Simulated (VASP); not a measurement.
Energy against volume of EuS (rock salt). Computed with vdW-DF-cx, VASP's PBE PAW potentials (set 64) (plane waves; VASP 6.6.1). Numerical set-up: 520 eV cut-off, 8×8×8 Γ-centred mesh, Gaussian smearing of 0.050 eV, potentials Eu_2 S.

The 4f electrons are frozen in the core of the lanthanide potential, so 4f levels, which can set the real gap, and their magnetism are missing.

```json
[
 {"V (Å³/atom)": "23.621", "E (eV/atom)": "-3.53174"},
 {"V (Å³/atom)": "24.352", "E (eV/atom)": "-3.53651"},
 {"V (Å³/atom)": "25.082", "E (eV/atom)": "-3.53246"},
 {"V (Å³/atom)": "25.813", "E (eV/atom)": "-3.52090"}
]
```

Q: Fit these four points and predict the energy of the run at 22.891 Å³/atom.

A: A cubic in V^(−2/3), the third-order Birch-Murnaghan form, passes through the four points with V0 = 24.36 Å³/atom and B0 = 64 GPa, and gives -3.5166 eV/atom there. The run gave -3.5166 eV/atom, +0.0 meV/atom from the fit; all five points give B0 = 64 GPa.

The compound is EuS in the rock salt structure. It was relaxed first, which changed the volume by -8 %.
